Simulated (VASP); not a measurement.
All values below come from PBE GGA with spin-orbit coupling, VASP's PBE PAW potentials (set 64) (plane waves; VASP 6.6.1).

Input for VASP

### KPOINTS
```
Automatic mesh
0
Gamma
14 14 14
0 0 0
```

### INCAR
```
SYSTEM  =  FeCo
LWAVE  =  .False.
ENCUT  =  400   ! plane-wave cut-off (eV)
LCHARG  =  .False.
LSORBIT  =  .True.
NELM  =  100
ALGO  =  Normal
GGA_COMPAT  =  .False.
ISMEAR  =  -5   ! tetrahedra, Bloechl
LASPH  =  .True.   ! aspherical one-centre terms
NBANDS  =  28
LORBMOM  =  .True.
LMAXMIX  =  4
GGA  =  PE   ! PBE
ISYM  =  2
SAXIS  =  0 0 1
PREC  =  Accurate
ICHARG  =  11   ! fixed density
LORBIT  =  11
LREAL  =  .False.
EDIFF  =  1E-7
```

POSCAR:
```
FeCo
2.839030
  1.0000000000   0.0000000000   0.0000000000
  0.0000000000   1.0000000000   0.0000000000
  0.0000000000   0.0000000000   1.0000000000
Fe Co
1 1
Direct
  0.0000000000   0.0000000000   0.0000000000
  0.5000000000   0.5000000000   0.5000000000
```

POTCAR, in this order: Fe Co (PBE.64 set). Program: vasp_ncl. Read from the step before: CHGCAR. The INCAR's line for the spin-polarised start is left out here.

Output

File OUTCAR:
```
 ion  position               nearest neighbor table
   1  0.000  0.000  0.000-   2 2.46   2 2.46   2 2.46   2 2.46   2 2.46   2 2.46   2 2.46   2 2.46
  LATTYP: Found a simple cubic cell.
 ALAT       =     2.8390300000
 Subroutine PRICEL returns:
 Original cell was already a primitive cell.
 Subroutine GETGRP returns: Found 48 space group operations
The static configuration has the point symmetry O_h .
The dynamic configuration has the point symmetry O_h .
 Subroutine GETGRP returns: Found  8 space group operations
The overall configuration has the point symmetry C_4h.
 Subroutine INISYM returns: Found  8 space group operations
 Subroutine IBZKPT returns following result:
 Found    408 irreducible k-points:

 Following reciprocal coordinates:
            Coordinates               Weight
  0.000000  0.000000  0.000000      1.000000
  0.071429  0.000000  0.000000      4.000000
  0.000000  0.000000  0.071429      2.000000
  0.142857  0.000000  0.000000      4.000000
  0.000000  0.000000  0.142857      2.000000
  0.214286  0.000000  0.000000      4.000000
  0.000000  0.000000  0.214286      2.000000
  0.285714  0.000000  0.000000      4.000000
  0.000000  0.000000  0.285714      2.000000
  0.357143  0.000000  0.000000      4.000000
  0.000000  0.000000  0.357143      2.000000
  0.428571  0.000000  0.000000      4.000000
  0.000000  0.000000  0.428571      2.000000
  0.500000  0.000000  0.000000      2.000000
  0.000000  0.000000  0.500000      1.000000
  0.071429  0.071429  0.000000      4.000000
  0.000000  0.071429  0.071429      8.000000
  0.142857  0.071429  0.000000      4.000000
  0.000000  0.142857  0.071429      8.000000
  0.071429  0.000000  0.142857      8.000000
  0.142857 -0.071429  0.000000      4.000000
  0.214286  0.071429  0.000000      4.000000
  0.000000  0.214286  0.071429      8.000000
...
```

OSZICAR:
```
       N       E                     dE             d eps       ncg     rms          rms(c)
DAV:   1     0.989190161189E+02    0.98919E+02   -0.64468E+03 23680   0.136E+03
DAV:   2    -0.100053459810E+02   -0.10892E+03   -0.10141E+03 22896   0.284E+02
DAV:   3    -0.153439238225E+02   -0.53386E+01   -0.50948E+01 24576   0.878E+01
DAV:   4    -0.154148369502E+02   -0.70913E-01   -0.70842E-01 25512   0.103E+01
DAV:   5    -0.154177503680E+02   -0.29134E-02   -0.29132E-02 33180   0.158E+00
DAV:   6    -0.154178037436E+02   -0.53376E-04   -0.53411E-04 26576   0.233E-01
DAV:   7    -0.154178055243E+02   -0.17807E-05   -0.17800E-05 33348   0.357E-02
DAV:   8    -0.154178055485E+02   -0.24188E-07   -0.25287E-07 25380   0.525E-03
   1 F= -.15417806E+02 E0= -.15417806E+02  d E =0.000000E+00  mag=     0.0000     0.0000     4.4902
```

**OUTCAR**
```



 magnetization (x)

# of ion       s       p       d       tot
------------------------------------------
    1        0.000   0.000   0.000   0.000
    2        0.000   0.000   0.000   0.000
--------------------------------------------------
tot          0.000   0.000   0.000   0.000

 magnetization (y)

# of ion       s       p       d       tot
------------------------------------------
    1        0.000   0.000  -0.000  -0.000
    2        0.000  -0.000  -0.000  -0.000
--------------------------------------------------
tot          0.000  -0.000  -0.000  -0.000

 magnetization (z)

# of ion       s       p       d       tot
------------------------------------------
    1        0.000  -0.044   2.814   2.771
    2       -0.010  -0.054   1.833   1.769
--------------------------------------------------
tot         -0.010  -0.098   4.648   4.539

 orbital moment (x)

 # of ion     p       d       tot
 ----------------------------------------
  1         0.000   0.000   0.000
  2        -0.000  -0.000  -0.000

 orbital moment (y)

 # of ion     p       d       tot
 ----------------------------------------
  1         0.000  -0.000  -0.000
  2        -0.000  -0.000  -0.000

 orbital moment (z)

 # of ion     p       d       tot
 ----------------------------------------
  1         0.001   0.059   0.059
  2         0.000   0.069   0.069

 Ion:    1  E_soc:     -0.0114564

 Ion:    2  E_soc:     -0.0149906
```
(Selected blocks of OUTCAR.)

OUTCAR:
```
 val. band max:        8.3076199609   @ k =   0.5000   0.2143   0.1429

 cond. band min:       8.0371496785   @ k =   0.5000   0.3571   0.0000



 k-point     1 :       0.0000    0.0000    0.0000
  band No.  band energies     occupation
      1      -0.8718      1.00000
      2      -0.7605      1.00000
      3       2.7469      1.00000
      4       2.7472      1.00000
      5       4.6052      1.00000
      6       4.6059      1.00000
      7       5.0228      1.00000
      8       5.0515      1.00000
      9       5.0882      1.00000
     10       6.1528      1.00000
     11       6.1636      1.00000
     12       6.9496      1.00000
     13       6.9721      1.00000
     14       7.0099      1.00000
     15       7.2295      1.00000
     16       7.2683      1.00000
     17       7.3075      1.00000
     18       8.9566      0.00000
     19       8.9575      0.00000
     20       9.6342      0.00000
     21       9.6725      0.00000
     22       9.7094      0.00000
     23      17.1697      0.00000
     24      17.2299      0.00000
     25      17.4085      0.00000
     26      17.5232      0.00000
     27      17.5801      0.00000
     28      17.6237      0.00000

 k-point     2 :       0.0714    0.0000    0.0000
  band No.  band energies     occupation
      1      -0.7675      1.00000
      2      -0.6557      1.00000
      3       2.7890      1.00000
      4       2.7905      1.00000
      5       4.6395      1.00000
      6       4.6556      1.00000
      7       5.0332      1.00000
      8       5.0510      1.00000
      9       5.1040      1.00000
     10       6.1137      1.00000
     11       6.1777      1.00000
     12       6.9557      1.00000
     13       6.9659      1.00000
     14       7.0240      1.00000
     15       7.1686      1.00000
     16       7.1899      1.00000
     17       7.2611      1.00000
     18       8.9020      0.00000
     19       8.9781      0.00000
     20       9.5506      0.00000
     21       9.5664      0.00000
...
```

The density is held fixed in this step, so its total energy isn't self-consistent and its stress isn't to be used. Energy differences between spin axes at the same fixed density do have a meaning: they estimate the magnetic anisotropy (force theorem). Moments are given in the frame of SAXIS. The run has a spin-polarised start.

The structure comes from a computed database's FeCo entry (Pm-3m); how it stands against other phases isn't given here. The cell was not relaxed at this level.
